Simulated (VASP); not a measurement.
OSZICAR of a VASP run on Ga35N35Si:

File OSZICAR:
```
...
RMM:   5    -0.420119628386E+03   -0.13112E-04   -0.73318E-04   777   0.565E-02    0.345E-02
RMM:   6    -0.420119620729E+03    0.76566E-05   -0.18251E-04   763   0.251E-02    0.177E-02
RMM:   7    -0.420119624680E+03   -0.39507E-05   -0.41990E-05   535   0.120E-02
   6 F= -.42011962E+03 E0= -.42011962E+03  d E =-.468666E-01  mag=     1.0000
       N       E                     dE             d eps       ncg     rms          rms(c)
DAV:   1    -0.420122424360E+03   -0.28036E-02   -0.86987E-01   768   0.236E+00    0.192E-01
RMM:   2    -0.420123749313E+03   -0.13250E-02   -0.17317E-02   721   0.285E-01    0.863E-02
RMM:   3    -0.420123901744E+03   -0.15243E-03   -0.28700E-03   800   0.106E-01    0.602E-02
RMM:   4    -0.420123841832E+03    0.59912E-04   -0.40851E-04   730   0.444E-02    0.257E-02
RMM:   5    -0.420123844609E+03   -0.27774E-05   -0.10292E-04   721   0.214E-02    0.126E-02
RMM:   6    -0.420123843662E+03    0.94685E-06   -0.21665E-05   464   0.934E-03
   7 F= -.42012384E+03 E0= -.42012384E+03  d E =-.510855E-01  mag=     1.0000
       N       E                     dE             d eps       ncg     rms          rms(c)
DAV:   1    -0.420143851167E+03   -0.20007E-01   -0.58335E+00   728   0.612E+00    0.426E-01
RMM:   2    -0.420151633028E+03   -0.77819E-02   -0.96878E-02   720   0.672E-01    0.177E-01
RMM:   3    -0.420152718614E+03   -0.10856E-02   -0.16653E-02   791   0.257E-01    0.137E-01
RMM:   4    -0.420152413869E+03    0.30475E-03   -0.20852E-03   731   0.102E-01    0.607E-02
RMM:   5    -0.420152412165E+03    0.17037E-05   -0.64712E-04   741   0.546E-02    0.251E-02
RMM:   6    -0.420152419180E+03   -0.70142E-05   -0.15021E-04   752   0.236E-02    0.149E-02
RMM:   7    -0.420152421198E+03   -0.20185E-05   -0.26469E-05   475   0.105E-02
   8 F= -.42015242E+03 E0= -.42015242E+03  d E =-.285775E-01  mag=     1.0000
       N       E                     dE             d eps       ncg     rms          rms(c)
DAV:   1    -0.420151773901E+03    0.64528E-03   -0.52677E+00   720   0.581E+00    0.404E-01
RMM:   2    -0.420158799025E+03   -0.70251E-02   -0.87417E-02   720   0.639E-01    0.168E-01
RMM:   3    -0.420159782684E+03   -0.98366E-03   -0.15052E-02   793   0.245E-01    0.130E-01
RMM:   4    -0.420159506534E+03    0.27615E-03   -0.18856E-03   732   0.971E-02    0.570E-02
RMM:   5    -0.420159507336E+03   -0.80193E-06   -0.57938E-04   743   0.517E-02    0.237E-02
RMM:   6    -0.420159513586E+03   -0.62504E-05   -0.12937E-04   735   0.222E-02    0.139E-02
RMM:   7    -0.420159515442E+03   -0.18551E-05   -0.23246E-05   459   0.993E-03
   9 F= -.42015952E+03 E0= -.42015952E+03  d E =-.356718E-01  mag=     1.0000
       N       E                     dE             d eps       ncg     rms          rms(c)
DAV:   1    -0.420167970444E+03   -0.84569E-02   -0.61982E+00   720   0.636E+00    0.429E-01
RMM:   2    -0.420176773485E+03   -0.88030E-02   -0.10519E-01   720   0.709E-01    0.182E-01
RMM:   3    -0.420178130010E+03   -0.13565E-02   -0.18662E-02   803   0.271E-01    0.143E-01
RMM:   4    -0.420177762335E+03    0.36768E-03   -0.21976E-03   732   0.107E-01    0.600E-02
RMM:   5    -0.420177758421E+03    0.39137E-05   -0.66292E-04   741   0.569E-02    0.268E-02
RMM:   6    -0.420177762430E+03   -0.40082E-05   -0.15478E-04   762   0.243E-02    0.153E-02
RMM:   7    -0.420177765413E+03   -0.29837E-05   -0.34421E-05   510   0.114E-02
  10 F= -.42017777E+03 E0= -.42017777E+03  d E =-.182500E-01  mag=     1.0000
       N       E                     dE             d eps       ncg     rms          rms(c)
DAV:   1    -0.420177723430E+03    0.39000E-04   -0.14147E+00   760   0.304E+00    0.204E-01
RMM:   2    -0.420179732103E+03   -0.20087E-02   -0.23910E-02   720   0.338E-01    0.872E-02
RMM:   3    -0.420180045528E+03   -0.31342E-03   -0.42677E-03   804   0.130E-01    0.677E-02
RMM:   4    -0.420179963562E+03    0.81966E-04   -0.49651E-04   730   0.513E-02    0.283E-02
RMM:   5    -0.420179963840E+03   -0.27882E-06   -0.14806E-04   734   0.270E-02    0.127E-02
RMM:   6    -0.420179964688E+03   -0.84741E-06   -0.30865E-05   485   0.116E-02
  11 F= -.42017996E+03 E0= -.42017996E+03  d E =-.204492E-01  mag=     1.0000
       N       E                     dE             d eps       ncg     rms          rms(c)
DAV:   1    -0.420185637476E+03   -0.56736E-02   -0.19694E+00   720   0.360E+00    0.271E-01
RMM:   2    -0.420188663538E+03   -0.30261E-02   -0.36505E-02   720   0.418E-01    0.116E-01
RMM:   3    -0.420189011300E+03   -0.34776E-03   -0.58750E-03   776   0.157E-01    0.844E-02
RMM:   4    -0.420188899822E+03    0.11148E-03   -0.84282E-04   728   0.654E-02    0.384E-02
RMM:   5    -0.420188909699E+03   -0.98772E-05   -0.26729E-04   767   0.346E-02    0.172E-02
RMM:   6    -0.420188912541E+03   -0.28424E-05   -0.54571E-05   577   0.146E-02
  12 F= -.42018891E+03 E0= -.42018891E+03  d E =-.894785E-02  mag=     1.0000
       N       E                     dE             d eps       ncg     rms          rms(c)
DAV:   1    -0.420189110569E+03   -0.20087E-03   -0.15368E-01   824   0.101E+00    0.765E-02
RMM:   2    -0.420189355737E+03   -0.24517E-03   -0.29097E-03   721   0.118E-01    0.335E-02
RMM:   3    -0.420189385348E+03   -0.29611E-04   -0.48096E-04   787   0.447E-02    0.246E-02
RMM:   4    -0.420189376416E+03    0.89319E-05   -0.67282E-05   696   0.186E-02
  13 F= -.42018938E+03 E0= -.42018938E+03  d E =-.941173E-02  mag=     1.0000
       N       E                     dE             d eps       ncg     rms          rms(c)
DAV:   1    -0.420191952641E+03   -0.25673E-02   -0.12536E+00   728   0.289E+00    0.206E-01
RMM:   2    -0.420193688865E+03   -0.17362E-02   -0.21451E-02   720   0.321E-01    0.809E-02
RMM:   3    -0.420193932147E+03   -0.24328E-03   -0.37464E-03   788   0.124E-01    0.624E-02
RMM:   4    -0.420193865168E+03    0.66979E-04   -0.46801E-04   734   0.494E-02    0.299E-02
RMM:   5    -0.420193864960E+03    0.20825E-06   -0.14998E-04   734   0.269E-02    0.125E-02
RMM:   6    -0.420193866746E+03   -0.17867E-05   -0.32235E-05   492   0.116E-02
  14 F= -.42019387E+03 E0= -.42019387E+03  d E =-.449033E-02  mag=     1.0000
       N       E                     dE             d eps       ncg     rms          rms(c)
DAV:   1    -0.420193984279E+03   -0.11932E-03   -0.27141E-01   768   0.134E+00    0.962E-02
RMM:   2    -0.420194369914E+03   -0.38563E-03   -0.47115E-03   720   0.151E-01    0.384E-02
RMM:   3    -0.420194424506E+03   -0.54592E-04   -0.82971E-04   794   0.584E-02    0.297E-02
RMM:   4    -0.420194409656E+03    0.14850E-04   -0.10455E-04   725   0.234E-02    0.133E-02
RMM:   5    -0.420194410149E+03   -0.49354E-06   -0.31183E-05   489   0.124E-02
  15 F= -.42019441E+03 E0= -.42019441E+03  d E =-.503373E-02  mag=     1.0000
       N       E                     dE             d eps       ncg     rms          rms(c)
DAV:   1    -0.420195020768E+03   -0.61111E-03   -0.10043E+00   728   0.259E+00    0.194E-01
RMM:   2    -0.420196535913E+03   -0.15151E-02   -0.17994E-02   720   0.293E-01    0.781E-02
RMM:   3    -0.420196732706E+03   -0.19679E-03   -0.30825E-03   796   0.112E-01    0.567E-02
RMM:   4    -0.420196677351E+03    0.55355E-04   -0.37327E-04   731   0.447E-02    0.238E-02
RMM:   5    -0.420196679238E+03   -0.18866E-05   -0.10651E-04   736   0.229E-02    0.106E-02
RMM:   6    -0.420196680530E+03   -0.12919E-05   -0.20032E-05   459   0.966E-03
  16 F= -.42019668E+03 E0= -.42019668E+03  d E =-.227038E-02  mag=     1.0000
       N       E                     dE             d eps       ncg     rms          rms(c)
DAV:   1    -0.420196685403E+03   -0.61647E-05   -0.83246E-03   864   0.236E-01    0.182E-02
RMM:   2    -0.420196699382E+03   -0.13979E-04   -0.15974E-04   720   0.278E-02    0.784E-03
RMM:   3    -0.420196701091E+03   -0.17091E-05   -0.25936E-05   482   0.109E-02    0.547E-03
RMM:   4    -0.420196701038E+03    0.52913E-07   -0.50375E-06   426   0.476E-03
  17 F= -.42019670E+03 E0= -.42019670E+03  d E =-.229089E-02  mag=     1.0000
       N       E                     dE             d eps       ncg     rms          rms(c)
DAV:   1    -0.420197329023E+03   -0.62793E-03   -0.37928E-01   728   0.157E+00    0.109E-01
RMM:   2    -0.420197871018E+03   -0.54200E-03   -0.65410E-03   720   0.177E-01    0.469E-02
RMM:   3    -0.420197952149E+03   -0.81131E-04   -0.11829E-03   797   0.678E-02    0.354E-02
RMM:   4    -0.420197927039E+03    0.25110E-04   -0.14902E-04   728   0.279E-02    0.132E-02
RMM:   5    -0.420197927199E+03   -0.15999E-06   -0.39514E-05   521   0.139E-02
  18 F= -.42019793E+03 E0= -.42019793E+03  d E =-.122616E-02  mag=     1.0000
       N       E                     dE             d eps       ncg     rms          rms(c)
DAV:   1    -0.420197938317E+03   -0.11277E-04   -0.43725E-02   768   0.533E-01    0.386E-02
RMM:   2    -0.420198005326E+03   -0.67010E-04   -0.79814E-04   720   0.622E-02    0.169E-02
RMM:   3    -0.420198016257E+03   -0.10931E-04   -0.15026E-04   690   0.240E-02    0.132E-02
RMM:   4    -0.420198013115E+03    0.31423E-05   -0.19285E-05   440   0.101E-02
  19 F= -.42019801E+03 E0= -.42019801E+03  d E =-.131208E-02  mag=     1.0000
       N       E                     dE             d eps       ncg     rms          rms(c)
DAV:   1    -0.420198224836E+03   -0.20858E-03   -0.37289E-01   728   0.155E+00    0.109E-01
RMM:   2    -0.420198742771E+03   -0.51793E-03   -0.63013E-03   720   0.175E-01    0.457E-02
RMM:   3    -0.420198821334E+03   -0.78564E-04   -0.11539E-03   796   0.673E-02    0.344E-02
RMM:   4    -0.420198796916E+03    0.24418E-04   -0.13629E-04   725   0.273E-02    0.124E-02
RMM:   5    -0.420198796906E+03    0.98080E-08   -0.37863E-05   522   0.138E-02
  20 F= -.42019880E+03 E0= -.42019880E+03  d E =-.783791E-03  mag=     1.0000
```

**Question.** Which electronic solver shows in the log?

**Answer.** Each ionic step shown opens with blocked Davidson (DAV) and goes on with RMM-DIIS (RMM). The INCAR had ALGO = Fast.

**Question.** How was spin treated?

**Answer.** Collinear spin (ISPIN = 2): the summary line carries one mag value, 1.00 μB in the cell.

**Question.** Can the final energy be trusted as converged?

**Answer.** The run converged. It stopped with EDIFF = 1E-5, NELM = 100, NSW = 70 and EDIFFG = -0.03 after 20 ionic steps (PBE GGA, plane waves, VASP's PBE PAW potentials (set 64)).  The cell is charged, with a uniform compensating background. The supercell is sampled at Γ alone, which is coarse: total energies, pressure and levels can be off, energies of defects by several tenths of an eV.

The cell is a supercell with a defect, built from GaN (wurtzite): Si_Ga-vac_N, charge -1. The total moment is imposed (NUPDOWN), so this need not be the lowest spin state.
